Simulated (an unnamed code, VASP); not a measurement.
# AgF in two plane-wave programs, part 2 of 2

Aim: how closely do two programs agree when they are given the same cell, functional and k mesh? The cell is generated by rule, not measured, and may not be a known phase. The cell is taken from a series of runs on this material, whose earlier steps may have relaxed or scaled it; both programs get it as it stands.

VASP 6.6.1 and the unnamed code.

So far: The structure; VASP: zone-centre phonons, LDA.

The structure was built from a prototype and need not be the compound's stable phase.

## 3. The unnamed code: zone-centre phonons, LDA

Level of this step: the unnamed code beside VASP: Kohn-Sham DFT, plane waves, LDA (unnamed code).

The unnamed code runs on its default PAW (the set named soft_2) files.

The same cell, functional (in two slightly different forms), mesh and smearing now go to the unnamed code, which takes its cutoff from its data sets.

Input file input.yaml:

```yaml
crystal:
  lattice:
    - [4.0097155802, 0.0, 0.0]
    - [-2.0048577901, 3.4725155544, 0.0]
    - [0.0, 0.0, 4.5176557273]
  atoms:
    - { symbol: Ag, position: [0.3333333333, 0.6666666667, 0.8173938543] }
    - { symbol: Ag, position: [0.6666666667, 0.3333333333, 0.1826061457] }
    - { symbol: F, position: [0.3333333333, 0.6666666667, 0.3226062704] }
    - { symbol: F, position: [0.6666666667, 0.3333333333, 0.6773937296] }
kpoints:
  mp_grid: { grid: [12, 12, 8] }
hamiltonian:
  xc: lda
scf:
  occupations: { method: methfessel_paxton, width: 0.15 }
output:
  eigenvalues: true
phonons:
  method: dfpt
```

Run with:

```console
> dft run input.yaml --threads 4 --pin off --max-ram 7168MiB --backend cpu --events-out ev --progress --plain --runs-dir out
```

Numbers of over 12 decimals in the logs are rounded to 6 here.

The program printed:

```text
Engine: dft, aarch64-unknown-linux-gnu
Pseudopotentials: kind: paw
Pseudopotential: Ag, paw, valence charge 19, recommended cutoff 420 eV (normal), Ag.paw
Pseudopotential: F, paw, valence charge 7, recommended cutoff 420 eV (normal), F.paw
Functional definition: SPW92
  exchange = slater_x
  correlation = pw_c
Crystal: 4 atoms, lattice volume = 62.903 Å³
Basis set: ecut = 420 eV, 1239 PW (Γ), exchange–correlation on 54×54×64 points (8 copies of the dense FFT grid, shifted against one another)
Bands: 32, of which v1, the nominal top of the filled ones, is band 26 counted from 1 (25 counted from 0)
Symmetry: 12 space group operations
k-points: 320 of 1152 (irreducible under 2 space group operations, time reversal used)
Non-local potential: Ag, projectors of the file, l = 0: 3, l = 1: 2, l = 2: 2, l = 3: 1
Non-local potential: F, projectors of the file, l = 0: 2, l = 1: 2, l = 2: 1
PAW form: soft (Blöchl's): semilocal exchange-correlation on the pseudo side does not see the compensation charge
PAW frozen core: Ag, regenerated for the run's functional, and the local potential with it (the file was generated under x = pbe(κ = 0.804, μ = 0.219515), c = pbe(β = 0.066725))
PAW frozen core: F, regenerated for the run's functional, and the local potential with it (the file was generated under x = pbe(κ = 0.804, μ = 0.219515), c = pbe(β = 0.066725))
PAW one-centre angular grid: Ag, 590 points (default); XC on 64 Gauss nodes
PAW one-centre angular grid: F, 110 points (default); XC on 64 Gauss nodes
Initial density: superposition of atomic densities (neutral atoms: chi_scale 0, normalization atom), corrected by the library's trained network
Initial wavefunctions: pseudopotential atomic-orbital guess
Functional: x = slater, c = lda
SCF iter   1: F=—  HF=-16501.158482 eV  |F-HF|=—  |Δ(HF+E_count)|=         —  Δρ=2.14e-2  dr2=2.20e-1  ethr=1.77e-3  ⟨swp⟩=5.4  Hψ=35796  notcnv=0  defer=49
preconditioner: auto → LDOS  [metal: Δε(μ)=0.005 eV  Ē_g=12.292 eV  σ=0.150 eV  W_gap=0.03  n_scr=20 (ndim 8)  ℏωp=28.1 eV  f_vac=0.179  D(μ)=1.56/eV (n_scr^D=8)  β→1.0]
SCF iter   2: F=—  HF=-16501.188853 eV  |F-HF|=—  |Δ(HF+E_count)|=   3.04e-2  S|Δr|=    0.00e0  Δρ=2.62e-2  dr2=2.95e-1  ethr=4.24e-4  ⟨swp⟩=2.1  Hψ=21879  notcnv=0  defer=453
SCF iter   3: F=—  HF=-16501.101365 eV  |F-HF|=—  |Δ(HF+E_count)|=   8.75e-2  S|Δr|=    0.00e0  Δρ=4.58e-3  dr2=8.06e-3  ethr=4.24e-4  ⟨swp⟩=2.0  Hψ=16366  notcnv=0  defer=453
SCF iter   4: F=—  HF=-16501.098789 eV  |F-HF|=—  |Δ(HF+E_count)|=   2.58e-3  S|Δr|=    0.00e0  Δρ=9.09e-4  dr2=5.46e-4  ethr=1.55e-5  ⟨swp⟩=2.0  Hψ=14975  notcnv=0  defer=451
SCF iter   5: F=—  HF=-16501.098646 eV  |F-HF|=—  |Δ(HF+E_count)|=   1.43e-4  S|Δr|=    0.00e0  Δρ=3.17e-4  dr2=5.66e-5  ethr=1.05e-6  ⟨swp⟩=2.0  Hψ=14922  notcnv=0  defer=451
SCF iter   6: F=—  HF=-16501.098625 eV  |F-HF|=—  |Δ(HF+E_count)|=   2.13e-5  S|Δr|=    0.00e0  Δρ=6.42e-5  dr2=1.27e-6  ethr=1.09e-7  ⟨swp⟩=2.0  Hψ=13762  notcnv=0  defer=451
SCF iter   7: F=—  HF=-16501.098626 eV  |F-HF|=—  |Δ(HF+E_count)|=   1.22e-6  S|Δr|=    0.00e0  Δρ=7.50e-6  dr2=2.16e-8  ethr=2.44e-9  ⟨swp⟩=2.0  Hψ=15070  notcnv=0  defer=445
SCF iter   8: F=—  HF=-16501.098626 eV  |F-HF|=—  |Δ(HF+E_count)|=  4.04e-10  S|Δr|=    0.00e0  Δρ=1.42e-6  dr2=6.64e-10  ethr=4.15e-11  ⟨swp⟩=2.1  Hψ=14860  notcnv=0  defer=445
SCF iter   9: F=-16501.098626 eV  HF=-16501.098626 eV  |F-HF|=0.00e0  |Δ(HF+E_count)|=  1.46e-10  S|Δr|=    0.00e0  Δρ=9.91e-8  dr2=5.42e-12  ethr=1.00e-12  ⟨swp⟩=8.2  Hψ=57224  notcnv=0
SCF 1 converged in 9 iterations: F = -16501.098626 eV  dr2 = 5.42e-12
  greatest PAW one-centre occupation: 1.002 electrons in one spin orbital (limit 2), on the Ag atom at site 1 (counted from 0), in its partial waves of l = 0
DFPT response loops at Γ: preconditioner auto → none (partly filled bands, converged f_vac=0.169); β = 0.50; Broyden in place of MSR1
SCF converged after 9 iterations
Stability not checked: this state was not tested for a lower state beside it, because cold or Methfessel-Paxton smearing, or corrected tetrahedra, fill the levels in a way that the test cannot read (fill_not_monotonic; see scf.lower_state_search)
Free energy (F): -16501.098626 eV
Harris-Foulkes:  -16501.098626 eV  (|F-HF|=0.00e0)
Internal energy: -16501.099111 eV  (E = F + TS)
E sigma→0 (E₀):  -16501.098747 eV
Entropy (-TS):   0.000485 eV (0.121 meV/atom)
Fermi energy:    8.311622 eV
Step filling:    the computed levels leave a gap of 0.0022 eV = 0.0 smearing widths at the electron count; against every level under it full and every level over it empty, smearing changes F+E_penalty+E_count by -0.823 meV and its σ→0 estimate by -0.945 meV
--- Per-component energies (eV) ---
  E_band       = -743.352911
  E_kinetic    = 1465.438464
  E_local      = -6942.159654  (includes V_loc(G=0)·N_el)
  E_nonlocal   = 332.771810
  E_hartree    = 3017.166489
  E_xc         = -518.636909
  E_vxc        = -664.994322  (∫ρ·V_xc dr)
  E_paw        = -7921.106925  (= ΣΔE_a)
  E_vpaw       = -968.746811  (= ΣTr[D̂ρ^β])
  E_aug_tail   = 0.004497  (compensation charges beyond the density's cutoff)
  E_ewald      = -5936.253001
  E_core_change = 1.676118  (= ΣΔE_core)
  E_smearing   = 0.000485  (= −TS)
  E_closure    = 0.000000  (closes the sum)
  Σ components = -16501.098626   (vs F -16501.098626, Δ=0.00e0)
--- Band table (eV; the first three rows and the last of 320) ---
  k-point 0: bands = [... 22 lower, 7.2217, 7.2217, 7.5548, 7.5548, 7.5984, 14.7763, 16.4019, 19.4181, ... 2 higher]
  k-point 1: bands = [... 22 lower, 7.1853, 7.1853, 7.5587, 7.5587, 8.0285, 14.2418, 17.0600, 19.1254, ... 2 higher]
  k-point 2: bands = [... 22 lower, 7.1386, 7.4014, 7.5563, 7.5563, 8.9856, 13.3943, 18.2543, 18.7304, ... 2 higher]
  k-point 319: bands = [... 22 lower, 6.9317, 7.6905, 7.8485, 8.2910, 12.0130, 14.3981, 14.7089, 14.8473, ... 2 higher]
--- Phonons (Γ-DFPT): 4 representative perturbations + reference, on 320 of 1152 k-points (Σ response iterations 13) ---
  k mesh reduced under 2 symmetry operations, with k and −k counted as one. Each operation leaves every solved perturbation unchanged. A smaller set is not used because it would not reduce the number of displacements times k-points to solve
  ASR residual: 1.010e-4 → 0.000e0 eV/Å²; symmetrization residual: 1.125e-5 eV/Å²
  ASR residual per site (eV/Å²): 7.53e-5 7.53e-5 1.01e-4 1.01e-4
  Γ frequencies (cm⁻¹): 0.00 0.00 0.00 78.62 78.62 95.86 159.46 159.46 223.32 223.32 316.59 358.94
  non-analytic LO–TO correction: not included (Born effective charges unavailable; polar crystals: no LO–TO splitting at Γ)
```

Run time: 2.6 min. Hardware: 4 threads of Arm Neoverse N1, shared host.

The column dr2 measures how far the density is from self-consistency, as an energy; F and HF (Harris–Foulkes) agree once it is small.

## 4. Side by side

Known differences besides the PAW data sets themselves: the two LDA forms differ slightly; the data sets hold 52 valence electrons in the unnamed code (default PAW (the set named soft_2) files) and 36 in VASP; the cutoff is 420 eV in the unnamed code and 600 eV in VASP; the unnamed code makes its cores anew for this functional, VASP keeps those of its LDA data sets. Total energies have different zeros and are not compared.

The two programs side by side:

```csv
quantity,unnamed code,VASP,difference
mode 4 to 5 (cm⁻¹),78.6,78.7,-0.06 %
mode 6 (cm⁻¹),95.9,96.7,-0.91 %
mode 7 to 8 (cm⁻¹),159.5,160.9,-0.88 %
mode 9 to 10 (cm⁻¹),223.3,223.9,-0.25 %
mode 11 (cm⁻¹),316.6,321.2,-1.43 %
mode 12 (cm⁻¹),358.9,363.3,-1.21 %
```

## 5. Summary of results

| Quantity | Value |
| --- | --- |
| difference in mode 11 (zone-centre phonons, LDA) | -1.4 % |

What this shows: The difference in mode 11 is -1.4 % (zone-centre phonons, LDA), within the 3 % picked in this series as the mark of a large difference. How closely two codes agree says nothing of how well the functional describes the real material.

[Lines on the potential files, build, host, timing and source positions are cut from VASP's logs without a mark.]

[Logs are printed without paths, hosts, clocks, repeated set-up lines and the standing remarks that a program may print on its own settings, such as how far it seeks lower states.]

[Hosts, paths, dates, database ids (printed as entryN), source tags and the programs' standing remarks are cut or masked in the printed files.]
